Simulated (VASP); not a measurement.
# VSCl₂F: screened Coulomb integrals of an active space by constrained RPA

VSCl₂F, molecule in box, 5 atoms in the cell. PBE, constrained RPA for the effective Coulomb interaction; PAW potentials F_GW, V_sv_GW, S_GW, Cl_GW (PBE set).

Room added around the molecule (Å): 8; Target states: HOMO-1 to LUMO+1; Empty bands asked for: 405; Cutoff of the response function (eV): 80.

## Input

INCAR.step1:
```
SYSTEM = VSCl2F
ENCUT    = 490            ! plane-wave cutoff, eV
PREC     = Accurate       ! precision mode
ISMEAR   = -1             ! smearing method
SIGMA    = 0.02           ! smearing width, eV
LASPH    = .TRUE.         ! aspherical terms in the spheres
EDIFF    = 1E-7           ! SCF threshold, eV
GGA      = PE             ! functional
ALGO     = Normal         ! electronic algorithm
NELM     = 150            ! most SCF steps
LWAVE    = .TRUE.         ! write WAVECAR
LCHARG   = .FALSE.        ! write CHGCAR
```

INCAR.step2, as INCAR.step1 but for:
```
- NELM = 150
+ NELM = 40
+ NELMIN = 12
+ NBANDS = 425
+ LOPTICS = .TRUE.
```

INCAR.step3:
```
ENCUT = 490
PREC = Accurate
ISMEAR = -1
SIGMA = 0.02
LASPH = T
GGA = PE
ALGO = CRPA
NBANDS = 428
ENCUTGW = 80
PRECFOCK = Fast
LOCALIZED_BASIS = BLOCH
LWAVE = F
LCHARG = F
NCRPA_BANDS = 19 20 21 22
NTARGET_STATES = 19 20 21 22
```

KPOINTS:
```
k-points
0
Gamma
  1 1 1
```

POSCAR:
```
VSCl2F
1.0
   11.2600000000      0.0000000000      0.0000000000
    0.0000000000     11.1300000000      0.0000000000
    0.0000000000      0.0000000000     10.7400000000
F V S Cl
1 1 1 2
Direct
    0.4874467100      0.4418418700      0.6277327800
    0.5077309000      0.4584007200      0.4710102400
    0.6447735300      0.3594249800      0.4184869700
    0.3552264700      0.3989398000      0.3722672200
    0.5446936100      0.6405750200      0.4266340700
```

Commands (each step's output is kept before the next begins):
```
cat potpaw_PBE.64/F_GW/POTCAR potpaw_PBE.64/V_sv_GW/POTCAR potpaw_PBE.64/S_GW/POTCAR potpaw_PBE.64/Cl_GW/POTCAR > POTCAR
cp INCAR.step1 INCAR
mpirun -np 4 vasp_std > vasp.out
cp INCAR.step2 INCAR
mpirun -np 4 vasp_std > vasp.out
cp INCAR.step3 INCAR
mpirun -np 4 vasp_std > vasp.out
```

## Result

- Screened Coulomb integral, mean over all pairs of target states (eV): 6.25
- Bare Coulomb integral, mean over all pairs (eV): 9.41
- Screened exchange between different states, mean (eV): 0.24
- Bare exchange between different states, mean (eV): 0.52

Target levels:

| Band | Energy (eV) | Occupation |
|---|---|---|
| 19 | -6.91 | 1.00 |
| 20 | -6.81 | 1.00 |
| 21 | -4.31 | 0.00 |
| 22 | -4.22 | 0.00 |

Screened density-density integrals (eV):

| Band | 19 | 20 | 21 | 22 |
|---|---|---|---|---|
| 19 | 6.76 | 6.01 | 6.01 | 5.97 |
| 20 | 6.01 | 6.35 | 5.84 | 5.95 |
| 21 | 6.01 | 5.84 | 7.19 | 6.40 |
| 22 | 5.97 | 5.95 | 6.40 | 7.32 |

Screened exchange integrals (eV):

| Band | 19 | 20 | 21 | 22 |
|---|---|---|---|---|
| 19 | 6.76 | 0.32 | 0.26 | 0.12 |
| 20 | 0.32 | 6.35 | 0.12 | 0.24 |
| 21 | 0.26 | 0.12 | 7.19 | 0.41 |
| 22 | 0.12 | 0.24 | 0.41 | 7.32 |

Bare density-density integrals (eV):

| Band | 19 | 20 | 21 | 22 |
|---|---|---|---|---|
| 19 | 9.51 | 8.06 | 8.04 | 8.12 |
| 20 | 8.06 | 8.35 | 7.53 | 7.68 |
| 21 | 8.04 | 7.53 | 13.69 | 13.00 |
| 22 | 8.12 | 7.68 | 13.00 | 14.21 |

VASP 6.6.1 took 185 s on 4 cores (Intel Xeon 6975P-C (Granite Rapids)), a shared host.
